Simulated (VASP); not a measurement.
Computed with PBE GGA, VASP's PBE PAW potentials (set 64) (plane waves; VASP 6.6.1).

VASP input:

### INCAR
```
! general
SYSTEM=Li2S
PREC  =Accurate
ENCUT =400
LREAL =.FALSE.
LASPH =.TRUE.

! electronic loop
EDIFF =1E-6
NELM  =100
ALGO  =Normal

! smearing
ISMEAR=-1
SIGMA =0.02

! functional
GGA   =PE

! ions
ISIF  =2

! output
LWAVE =.FALSE.
LCHARG=.FALSE.
```

File POSCAR:
```
Li2S
1
    0.0000000000     2.8351700000     2.8351700000
    2.8351700000     0.0000000000     2.8351700000
    2.8351700000     2.8351700000     0.0000000000
Li S
2 1
Direct
  0.7500000000   0.7500000000   0.7500000000
  0.2500000000   0.2500000000   0.2500000000
  0.0000000000   0.0000000000   0.0000000000
```

**KPOINTS**
```
Automatic
0
G
7 7 7
0 0 0
```

POTCAR, in this order: Li_sv S (PBE.64 set). Program: vasp_std.

Output

### OSZICAR
```
       N       E                     dE             d eps       ncg     rms          rms(c)
DAV:   1     0.375271643141E+02    0.37527E+02   -0.49473E+03   400   0.994E+02
DAV:   2    -0.587018420318E+01   -0.43397E+02   -0.40774E+02   506   0.188E+02
DAV:   3    -0.121248960838E+02   -0.62547E+01   -0.62386E+01   700   0.559E+01
DAV:   4    -0.123608863769E+02   -0.23599E+00   -0.23536E+00   574   0.122E+01
DAV:   5    -0.123658699077E+02   -0.49835E-02   -0.49832E-02   652   0.161E+00    0.398E+00
DAV:   6    -0.120508956259E+02    0.31497E+00   -0.69647E-01   410   0.376E+00    0.305E+00
DAV:   7    -0.120363522262E+02    0.14543E-01   -0.20294E-01   544   0.224E+00    0.185E+00
DAV:   8    -0.120475506835E+02   -0.11198E-01   -0.32788E-02   512   0.130E+00    0.579E-01
DAV:   9    -0.120468620264E+02    0.68866E-03   -0.22261E-03   530   0.281E-01    0.227E-01
DAV:  10    -0.120474804906E+02   -0.61846E-03   -0.15182E-03   430   0.242E-01    0.136E-01
DAV:  11    -0.120474654997E+02    0.14991E-04   -0.97923E-05   524   0.740E-02    0.387E-02
DAV:  12    -0.120474691992E+02   -0.36995E-05   -0.89138E-06   460   0.235E-02    0.378E-03
DAV:  13    -0.120474686484E+02    0.55082E-06   -0.33723E-06   536   0.113E-02
   1 F= -.12047469E+02 E0= -.12047469E+02  d E =-.527201E-14
```

**OUTCAR**
```
------------------------ aborting loop because EDIFF is reached ----------------------------------------
  FORCE on cell =-STRESS in cart. coord.  units (eV):
  Direction    XX          YY          ZZ          XY          YZ          ZX
  --------------------------------------------------------------------------------------
  Total       -0.4286397     -0.4286397     -0.4286397      0.0000000     -0.0000000     -0.0000000
  in kB      -15.0673075    -15.0673075    -15.0673075      0.0000000     -0.0000000     -0.0000000
  external PRESSURE =     -15.0673075 kB  Pullay stress =       0.0000000 kB
  volume of cell :       45.58
      direct lattice vectors                 reciprocal lattice vectors
     0.000000000  2.835170000  2.835170000    -0.176356268  0.176356268  0.176356268
     2.835170000  0.000000000  2.835170000     0.176356268 -0.176356268  0.176356268
     2.835170000  2.835170000  0.000000000     0.176356268  0.176356268 -0.176356268
 POSITION                                       TOTAL-FORCE (eV/Angst)
 -----------------------------------------------------------------------------------
      4.25276      4.25276      4.25276         0.000000      0.000000      0.000000
      1.41759      1.41759      1.41759        -0.000000     -0.000000     -0.000000
      0.00000      0.00000      0.00000         0.000000     -0.000000      0.000000
 -----------------------------------------------------------------------------------
    total drift:                                0.000000      0.000000      0.000000
  FREE ENERGIE OF THE ION-ELECTRON SYSTEM (eV)
  ---------------------------------------------------
  free  energy   TOTEN  =       -12.0474686484 eV

  energy  without entropy=      -12.0474686484  energy(sigma->0) =      -12.04746865
```
(Selected blocks of OUTCAR.)

At this cut-off the stress carries a Pulay error, which pulls relaxed volumes low.

The structure comes from a computed database's Li2S entry; how it stands against other phases isn't given here. The cell was not relaxed at this level.
